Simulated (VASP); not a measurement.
Computed with optB88-vdW, VASP's PBE PAW potentials (set 64) (plane waves; VASP).

Input for VASP

File KPOINTS:
```
K-points
0
G
8 8 1
```

### POSCAR
```
Sb2Te3
1.0
  4.3520229557   0.0000000000   0.0000000000
 -2.1760114779   3.7689622031   0.0000000000
  0.0000000000   0.0000000000  30.6872691648
Sb Te
6 9
direct
  0.3333330000   0.6666670000   0.0656670000
  0.3333330000   0.6666670000   0.2676670000
  0.0000000000   0.0000000000   0.3990000000
  0.0000000000   0.0000000000   0.6010000000
  0.6666670000   0.3333330000   0.7323330000
  0.6666670000   0.3333330000   0.9343330000
  0.0000000000   0.0000000000   0.0000000000
  0.0000000000   0.0000000000   0.2130000000
  0.6666670000   0.3333330000   0.1203330000
  0.6666670000   0.3333330000   0.3333330000
  0.6666670000   0.3333330000   0.5463330000
  0.3333330000   0.6666670000   0.4536670000
  0.3333330000   0.6666670000   0.6666670000
  0.3333330000   0.6666670000   0.8796670000
  0.0000000000   0.0000000000   0.7870000000
```

INCAR:
```
NELMIN = 4
NSW = 20   # most ionic steps
LCHARG = .False.
ENCUT = 400
AGGAC = 0.0
ISIF = 2   # forces and stress, cell fixed
NELM = 100
GGA = BO
IBRION = 2   # conjugate gradients
LUSE_VDW = .True.
LREAL = .False.   # projection in real space or not
ALGO = Fast
ISMEAR = 0   # Gaussian
EDIFFG = -0.03
SYSTEM = Sb2Te3
SIGMA = 0.05   # width (eV)
LMAXMIX = 4   # l cut-off of mixed one-centre charges
EDIFF = 1E-5
PREC = Normal
LASPH = .True.
PARAM2 = 0.22
PARAM1 = 0.1833333333
LWAVE = .False.
```

POTCAR, in this order: Sb Te (PBE.64 set). Program: vasp_std.

Unless said otherwise, spin-orbit coupling is left out, though it shifts the bands of the heavy elements here.

What does the run give for the energy per atom (σ→0), band gap (on the k-mesh)?

- energy per atom (σ→0): -1.725 eV/atom
- band gap (on the k-mesh): 0.02 eV

OSZICAR:
```
...
       N       E                     dE             d eps       ncg     rms          rms(c)
DAV:   1    -0.258681106502E+02   -0.40759E-02   -0.27386E-01  1102   0.175E+00    0.261E-01
RMM:   2    -0.258687052159E+02   -0.59457E-03   -0.18608E-02  1029   0.433E-01    0.104E-01
RMM:   3    -0.258690278012E+02   -0.32259E-03   -0.45339E-03  1095   0.184E-01    0.839E-02
RMM:   4    -0.258690253800E+02    0.24212E-05   -0.44758E-04  1077   0.757E-02    0.472E-02
RMM:   5    -0.258690202526E+02    0.51274E-05   -0.12155E-04  1036   0.386E-02    0.166E-02
RMM:   6    -0.258690208836E+02   -0.63099E-06   -0.28308E-05   641   0.193E-02
   3 F= -.25869021E+02 E0= -.25868595E+02  d E =-.280121E-01
```

The compound is Sb2Te3 in the tetradymite structure. This run relaxes the ions in a fixed cell. Symmetry was kept, so distortions that lower it aren't found.
